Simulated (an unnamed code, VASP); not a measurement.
# Cross-check of SiTe2 (1T-SiTe2 monolayer) between VASP and the unnamed code, part 2 of 2

Aim: how closely do two programs agree when they are given the same cell, functional and k mesh? Of the first pair: The structure shown is the start of the unnamed-code relaxation below; VASP solves that cell, so the two are compared at the walk's first step.

VASP 6.6.1 and the unnamed code.

So far: The starting structure; the unnamed code: relaxation, PBE with D3(BJ); VASP: single point, PBE with D3(BJ), start cell, pair 1.

## 3. VASP: single point, PBE with D3(BJ), start cell, pair 1 (continued)

Level of this step: PBE with D3(BJ); plane waves and PAW (Te, Si) (VASP).

Numbers of over 12 decimals in the logs are rounded to 6 here.

OUTCAR, selected parts (step 3):

```text
ion  position               nearest neighbor table
   1  0.667  0.333  0.463-   3 2.40   3 2.40   3 2.40   2 3.36   2 3.36   2 3.36
   2  0.333  0.667  0.537-   3 2.40   3 2.40   3 2.40   1 3.36   1 3.36   1 3.36
   3  0.000  0.000  0.500-   2 2.40   2 2.40   1 2.40   1 2.40   2 2.40   1 2.40

  LATTYP: Found a hexagonal cell.
 ALAT       =     3.4225970000
 C/A-ratio  =    10.6412309133

 Subroutine GETGRP returns: Found 12 space group operations
 (whereof 12 operations were pure point group operations)

The static configuration has the point symmetry D_3d.

 Found     19 irreducible k-points:

   k-points           NKPTS =     19   k-points in BZ     NKDIM =     19   number of bands    NBANDS=     14

   dimension x,y,z NGX =    24 NGY =   24 NGZ =  240
   dimension x,y,z NGXF=    48 NGYF=   48 NGZF=  480

   ENCUT  =  400.0 eV  29.40 Ry    5.42 a.u.   5.58  5.58 59.39*2*pi/ulx,y,z

   NELECT =      16.0000    total number of electrons

 k-points in reciprocal lattice and weights: Automatic mesh
   0.00000000  0.00000000  0.00000000       0.007
   0.08333333  0.00000000  0.00000000       0.042
   0.16666667  0.00000000  0.00000000       0.042
   0.25000000  0.00000000  0.00000000       0.042
   0.33333333 -0.00000000  0.00000000       0.042
   0.41666667  0.00000000  0.00000000       0.042
   0.50000000  0.00000000  0.00000000       0.021
   0.08333333  0.08333333  0.00000000       0.042
   0.16666667  0.08333333  0.00000000       0.083
[...]
0.33333333  0.25000000  0.00000000       0.083
   0.33333333  0.33333333  0.00000000       0.014

 dipolmoment           0.000000      0.000000     -0.000002 electrons x Angstroem

 average (electrostatic) potential at core
       1 -96.7215       2 -96.7215       3 -92.2589

 E-fermi :  -2.1880

 k-point     1 :       0.0000    0.0000    0.0000
  band No.  band energies     occupation
    ...
      4      -4.3312      2.00000
      5      -3.3420      2.00000
      6      -3.3420      2.00000
      7      -2.6295      1.99971
      8      -2.6295      1.99971
      9       0.7009      0.00000
     10       1.4302      0.00000
     11       1.7764      0.00000
     12       2.0726      0.00000
     13       2.1293      0.00000
    ...

 k-point     2 :       0.0833    0.0000    0.0000
  band No.  band energies     occupation
    ...
      3      -8.7171      2.00000
      4      -4.6664      2.00000
      5      -4.2316      2.00000
      6      -4.0084      2.00000
      7      -2.9331      2.00000
      8      -2.1133      0.36697
      9       1.0735      0.00000
     10       1.5150      0.00000
     11       1.7492      0.00000
     12       1.9828      0.00000
    ...

 k-point     3 :       0.1667    0.0000    0.0000
  band No.  band energies     occupation
    ...
      3      -8.4793      2.00000
      4      -6.6218      2.00000
      5      -4.8681      2.00000
      6      -4.1352      2.00000
      7      -4.0384      2.00000
      8      -1.8616      0.00292
      9      -0.1530      0.00000
     10       1.8717      0.00000
     11       2.1179      0.00000
     12       2.2336      0.00000
    ...

 Edisp (eV)   -1.19710

  Total      16.28039    16.28039    16.98699     0.00000     0.00000    -0.00000
  in kB      70.59688    70.59689    73.66095     0.00001     0.00000    -0.00000
  external pressure =       71.62 kB  Pullay stress =        0.00 kB

  energy-cutoff  :      400.00
  volume of cell :      369.48
      direct lattice vectors                 reciprocal lattice vectors
     3.422597000  0.000000000  0.000000000     0.292175795  0.168687722  0.000000000
    -1.711298000  2.964056000  0.000000000     0.000000000  0.337375542  0.000000000
     0.000000000  0.000000000 36.420645000     0.000000000  0.000000000  0.027456955

 POSITION                                       TOTAL-FORCE (eV/Angst)
 -----------------------------------------------------------------------------------
      1.71130      0.98802     16.85000        -0.000000     -0.000000     -6.249945
     -0.00000      1.97604     19.57065         0.000000      0.000000      6.249945
      0.00000      0.00000     18.21032         0.000000      0.000000      0.000000
 -----------------------------------------------------------------------------------
    total drift:                                0.000270      0.000000     -0.000141

  FREE ENERGIE OF THE ION-ELECTRON SYSTEM (eV)
  ---------------------------------------------------
  free  energy   TOTEN  =        -9.8171190004 eV

  energy  without entropy=       -9.8057239394  energy(sigma->0) =       -9.81142147

 vacuum level on the upper side and lower side of the slab         2.477         2.477

 total charge
# of ion       s       p       d       tot
------------------------------------------
    1        1.395   2.164   0.101   3.660
    2        1.395   2.164   0.101   3.660
    3        0.758   1.003   0.000   1.761
--------------------------------------------------
tot          3.547   5.332   0.203   9.081

[... 3 further parts left out ...]
```

## 4. Differences

Known differences besides the potentials themselves: the unnamed code cuts the interaction across the vacuum, VASP repeats the sheet with a dipole correction (LDIPOL); the data sets hold 36 valence electrons in the unnamed code (on its default PAW (the set named soft_2) files) and 16 in VASP; the cutoff is 420 eV in the unnamed code and 400 eV in VASP. Total energies have different zeros and are not compared.

Forces (eV/Å; atoms numbered as in POSCAR):

| atom | unnamed code x, y, z | VASP x, y, z |
| --- | --- | --- |
| Te1 | 0.000, 0.000, -6.160 | 0.000, 0.000, -6.250 |
| Te2 | 0.000, 0.000, 6.160 | 0.000, 0.000, 6.250 |
| Si3 | 0.000, 0.000, 0.000 | 0.000, 0.000, 0.000 |

The forces differ by 43 meV/Å r.m.s., which is 1.4 % of the r.m.s. force of 2.946 eV/Å (both taken over all components). Where the cell holds vacuum, a pressure given here is an average over it and none of the material.

## 5. The unnamed code: relaxation, PBE with D3(BJ)

This run makes the geometry at which the two programs are then compared.

The structure compared here is the end of the unnamed-code relaxation.

This is the run of step 2 again, met here at its other cell.

## 6. VASP: single point, PBE with D3(BJ), relaxed cell, pair 2

The same cell, functional, mesh and smearing now go to VASP, with its own data sets.

Input file INCAR:

```
SYSTEM = SiTe2
PREC = Accurate
ENCUT = 400
EDIFF = 1E-06
NELM = 120
ISMEAR = -1
SIGMA = 0.05
LREAL = .FALSE.
ALGO = Normal
GGA = PE
IVDW = 12
NBANDS = 14
LORBIT = 11
LWAVE = .FALSE.
LCHARG = .FALSE.
ISIF = 2
LDIPOL = .TRUE.
IDIPOL = 3
DIPOL = 0.5 0.5 0.5
LVHAR = .TRUE.
LASPH = .TRUE.
GGA_COMPAT = .FALSE.
NELMDL = -8
```

Input file POSCAR:

```
SiTe2
1.0
    3.7521699537      0.0000000000      0.0000000000
   -1.8760849769      3.2494744992      0.0000000000
    0.0000000000      0.0000000000     36.4206452122
Te Si
2 1
Direct
    0.6666666667      0.3333333333      0.4554078858
    0.3333333333      0.6666666667      0.5445921142
    0.0000000000      0.0000000000      0.5000000000
```

Input file KPOINTS:

```
Automatic mesh
0
Gamma
12 12 1
0 0 0
```

PAW data sets: Te and Si (PBE family, release 64).

On the command line:

```console
$ mpirun -np 1 vasp_std
```

Log:

```text
[... set-up lines as in an earlier step ...]
 entering main loop
       N       E                     dE             d eps       ncg     rms          rms(c)
DAV:   1     0.100054766443E+03    0.10005E+03   -0.35978E+03   532   0.593E+02
DAV:   2    -0.149141342354E+01   -0.10155E+03   -0.93985E+02   962   0.112E+02
DAV:   3    -0.113373111392E+02   -0.98459E+01   -0.95739E+01   718   0.456E+01
DAV:   4    -0.116207292924E+02   -0.28342E+00   -0.28271E+00   712   0.990E+00
[...]
DAV:  23    -0.115355915499E+02   -0.22486E-05   -0.49203E-08   560   0.707E-04    0.257E-04
DAV:  24    -0.115355927503E+02   -0.12004E-05   -0.22332E-08   482   0.408E-04    0.291E-04
DAV:  25    -0.115355929844E+02   -0.23404E-06   -0.27558E-09   560   0.175E-04
   1 F= -.12479307E+02 E0= -.12472950E+02  d E =-.127143E-01
```

OUTCAR, selected parts (step 6):

```text
 Edisp (eV)   -0.94371

  Total       0.01495     0.01495     0.05020    -0.00000     0.00000     0.00000
  in kB       0.05394     0.05394     0.18111    -0.00000     0.00000     0.00000
  external pressure =        0.10 kB  Pullay stress =        0.00 kB

 POSITION                                       TOTAL-FORCE (eV/Angst)
 -----------------------------------------------------------------------------------
      1.87608      1.08316     16.58625        -0.000000      0.000000     -0.019491
     -0.00000      2.16632     19.83440         0.000000     -0.000000      0.019491
      0.00000      0.00000     18.21032         0.000000      0.000000     -0.000000
 -----------------------------------------------------------------------------------
    total drift:                               -0.000000     -0.000000     -0.000000

  FREE ENERGIE OF THE ION-ELECTRON SYSTEM (eV)
  ---------------------------------------------------
  free  energy   TOTEN  =       -12.4793072269 eV

  energy  without entropy=      -12.4665929700  energy(sigma->0) =      -12.47295010

[... 1 part as in an earlier step ...]

[... 2 further parts left out ...]
[key lines of the parts left out:]
E-fermi :  -2.6763
```

## 7. Comparison

What differs besides the data sets and the points named for the pairs above, as far as they apply: the data sets hold 36 valence electrons in the unnamed code (on its default PAW (the set named soft_2) files) and 16 in VASP. Total energies have different zeros and are not compared.

The largest component of a force difference here is 21 meV/Å. Where the cell holds vacuum, a pressure given here is an average over it and none of the material.

## 8. Outcome

```json
{"r.m.s. force difference (single point, PBE with D3(BJ), start cell, pair 1)": "1.4 % of the r.m.s. force", "r.m.s. force difference (single point, PBE with D3(BJ), relaxed cell, pair 2)": "10 meV/Å"}
```

What this shows: The r.m.s. force difference is 10 meV/Å (single point, PBE with D3(BJ), relaxed cell, pair 2), within the 12 meV/Å picked in this series as the mark of a large difference. The data sets hold unlike numbers of valence electrons (36 in the unnamed code and 16 in VASP), so part of the differences may come from the potentials. How closely two codes agree says nothing of how well the functional describes the real material.

[Lines on the potential files, build, host, timing and source positions are cut from VASP's logs without a mark.]

[Logs are printed without paths, hosts, clocks, repeated set-up lines and the standing remarks that a program may print on its own settings, such as how far it seeks lower states.]

[Hosts, paths, dates, database ids (printed as entryN), source tags and the programs' standing remarks are cut or masked in the printed files.]

[VASP runs that did not converge can be left out without a line of their own.]
